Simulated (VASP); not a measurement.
# ScCu (Pm-3m) in VASP: further runs, part 2 of 2

VASP 6.6.1. Earlier steps stand in the parts before.

## (4) Single point, PBEsol

This run uses another cell than the first one, of 16.55 Å³/atom, 1.042 times its volume.

File INCAR:

```
PREC = Accurate ; ENCUT = 520
EDIFF = 1E-6 ; ISMEAR = 0
SIGMA = 0.05 ; LREAL = F
LASPH = T ; NELM = 100
ALGO = Normal ; ISIF = 2
LWAVE = F ; LCHARG = T
GGA = PS ; LELF = T
LVHAR = T ; NBANDS = 18
```

File KPOINTS:

```
Automatic mesh
0
Gamma
  10 10 10
```

File POSCAR:

```
ScCu
1.0
    3.2105855683      0.0000000000      0.0000000000
    0.0000000000      3.2105855683      0.0000000000
    0.0000000000      0.0000000000      3.2105855683
Sc Cu
1 1
Direct
    0.0000000000      0.0000000000      0.0000000000
    0.5000000000      0.5000000000      0.5000000000
```

Potentials or basis: VASP PAW PBE potentials, release 64 (Sc_sv, Cu).

Command:

```
cat potpaw_PBE.64/Sc_sv/POTCAR potpaw_PBE.64/Cu/POTCAR > POTCAR
mpirun -np 1 vasp_std > vasp.out
```

OUTCAR:

```text
PREC = Accurate
   ENCUT = 520
   EDIFF = 1E-6
   ISMEAR = 0
   LREAL = F
   LASPH = T
   NELM = 100
   ISIF = 2
   GGA = PS

 ion  position               nearest neighbor table
   1  0.000  0.000  0.000-   2 2.78   2 2.78   2 2.78   2 2.78   2 2.78   2 2.78   2 2.78   2 2.78

   2  0.500  0.500  0.500-   1 2.78   1 2.78   1 2.78   1 2.78   1 2.78   1 2.78   1 2.78   1 2.78

  LATTYP: Found a simple cubic cell.
 ALAT       =     3.2105855683

  Lattice vectors:

 A1 = (   3.2105855683,   0.0000000000,   0.0000000000)
 A2 = (   0.0000000000,   3.2105855683,   0.0000000000)
 A3 = (   0.0000000000,   0.0000000000,   3.2105855683)

Analysis of symmetry for initial positions (statically):
=====================================================================
 Subroutine PRICEL returns:
 Original cell was already a primitive cell.

 Routine SETGRP: Setting up the symmetry group for a
 simple cubic supercell.

 Subroutine GETGRP returns: Found 48 space group operations
 (whereof 48 operations were pure point group operations)
 out of a pool of 48 trial point group operations.

[... 157 lines left out ...]
  ext. energy  EPLUGINS =         0.00000000
  ---------------------------------------------------
  free energy    TOTEN  =       -11.43643126 eV

  energy without entropy =      -11.43535903  energy(sigma->0) =      -11.43589515

 E-fermi :   5.7035     XC(G=0): -11.4660

 val. band max:        5.6773833259   @ k =   0.3000   0.3000   0.3000
 cond. band min:       5.7837615191   @ k =   0.3000   0.2000   0.2000
 fundamental gap:      0.1063781933
 Fermi energy:         5.7034650234

 k-point     1 :       0.0000    0.0000    0.0000
  band No.  band energies     occupation
      1     -43.6384      2.00000
      2     -22.2392      2.00000
      3     -22.2392      2.00000
      4     -22.2392      2.00000
      5      -1.5349      2.00000
      6       1.7342      2.00000
[... 481 lines left out ...]
      5       0.1596      2.00000
      6       2.0614      2.00000
[... 10 lines left out ...]
     17      14.5835      0.00000
     18      14.7673      0.00000

 [... further k-points ...]
[... 5 lines left out ...]
  --------------------------------------------------------------------------------------
  -------------------------------------------------------------------------------------
  Total        0.0819835      0.0819835      0.0819835     -0.0000000      0.0000000     -0.0000000
  in kB        3.9690295      3.9690295      3.9690295     -0.0000000      0.0000000     -0.0000000
  external PRESSURE =       3.9690295 kB  Pullay stress =       0.0000000 kB

 VOLUME and BASIS-vectors are now :
 -----------------------------------------------------------------------------
  energy-cutoff  :      520.00
  volume of cell :       33.09
      direct lattice vectors                 reciprocal lattice vectors
     3.210585568  0.000000000  0.000000000     0.311469661  0.000000000  0.000000000
     0.000000000  3.210585568  0.000000000     0.000000000  0.311469661  0.000000000
     0.000000000  0.000000000  3.210585568     0.000000000  0.000000000  0.311469661

 POSITION                                       TOTAL-FORCE (eV/Angst)
 -----------------------------------------------------------------------------------
      0.00000      0.00000      0.00000         0.000000      0.000000      0.000000
      1.60529      1.60529      1.60529         0.000000      0.000000      0.000000
 -----------------------------------------------------------------------------------
    total drift:                                0.000000      0.000000     -0.000000

  FREE ENERGIE OF THE ION-ELECTRON SYSTEM (eV)
  ---------------------------------------------------
  free  energy   TOTEN  =       -11.4364312625 eV

  energy  without entropy=      -11.4353590285  energy(sigma->0) =      -11.43589515
```

stdout:

```text
POSCAR found type information on POSCAR ScCu
 POSCAR found :  2 types and       2 ions
 scaLAPACK will be used
 -----------------------------------------------------------------------------
|                                                                             |
|                                                                             |
|     You enforced a specific xc type in the INCAR file but a different       |
|     I HOPE YOU KNOW WHAT YOU ARE DOING!                                     |
|                                                                             |
 -----------------------------------------------------------------------------

 LDA part: xc-table for (Slater+PW92), standard interpolation
 POSCAR, INCAR and KPOINTS ok, starting setup
 FFT: planning ... GRIDC
 FFT: planning ... GRID_SOFT
 FFT: planning ... GRID
 WAVECAR not read
 entering main loop
```

Run time: 13 s. Hardware: 1 thread of Intel Xeon Platinum 8488C (Sapphire Rapids), shared host; peak memory 0.16 GiB.

What came out:

```
Free energy            : -11.4364 eV
Pressure               : 0.4 GPa
Band gap on the k mesh : none (metal or under the smearing width)
```

Caveat: the PAW data sets were made with another functional, which shifts forces and pressure a little.

## (5) Single point, PBEsol

This run uses another cell than the first one, of 16.90 Å³/atom, 1.064 times its volume.

Changes to INCAR since step 4:

```diff
@@ -3,3 +3,3 @@
 SIGMA = 0.05 ; LREAL = F
-LASPH = T ; NELM = 100
+LASPH = T ; NELM = 60
 ALGO = Normal ; ISIF = 2
```

KPOINTS is that of step 4.

File POSCAR:

```
ScCu
1.0
    3.2330600976      0.0000000000      0.0000000000
    0.0000000000      3.2330600976      0.0000000000
    0.0000000000      0.0000000000      3.2330600976
Sc Cu
1 1
Direct
    0.0000000000      0.0000000000      0.0000000000
    0.5000000000      0.5000000000      0.5000000000
```

Command:

```
cat potpaw_PBE.64/Sc_sv/POTCAR potpaw_PBE.64/Cu/POTCAR > POTCAR
mpirun -np 1 vasp_std > vasp.out
```

Wall time 16 s (1 thread of Intel Xeon Platinum 8488C (Sapphire Rapids), shared host); peak memory 0.16 GiB.

Results (log left out):

* Free energy: -11.4340 eV
* Pressure: -1.6 GPa
* Band gap on the k mesh: none (metal or under the smearing width)

Levels at points of the mesh, in eV from the Fermi level:
| k point | band 8 | band 9 | band 10 | band 11 | band 12 | band 13 | band 14 | band 15 |
| --- | --- | --- | --- | --- | --- | --- | --- | --- |
| (0.00, 0.00, 0.00) | -3.01 | -3.01 | -3.01 | 0.54 | 0.54 | 3.28 | 3.28 | 3.28 |
| (0.50, 0.00, 0.00) | -3.12 | -3.12 | -2.91 | -2.07 | 0.30 | 1.44 | 1.44 | 3.18 |
| (0.50, 0.50, 0.00) | -3.34 | -2.66 | -1.79 | 0.18 | 0.18 | 0.93 | 2.60 | 2.60 |
| (0.50, 0.50, 0.50) | -2.65 | -2.65 | -1.47 | -1.47 | -1.47 | 3.25 | 4.02 | 4.02 |

Caveat: the PAW data sets were made with another functional, which shifts forces and pressure a little.

## (6) Summary

```tsv
cell	gap on the mesh (eV)	pressure (GPa)
Pm-3m, 15.89 Å³/atom	none	4.8
Pm-3m, 16.22 Å³/atom	none	2.5
Pm-3m, 16.55 Å³/atom	none	0.4
Pm-3m, 16.9 Å³/atom	none	-1.6
```

Alike in all rows: task single point; level PBEsol; potentials or basis VASP PAW PBE potentials, release 64 (Sc_sv, Cu); no spin polarisation; k mesh 10 × 10 × 10; cutoff (eV) 520; smearing gaussian 0.05 eV.

Every run on the cell as given and a fine mesh finds a metal.

Caveats: the PAW data sets were made with another functional, which shifts forces and pressure a little.

Total energies depend on the potentials used, so only differences within one code and one set of settings carry meaning.
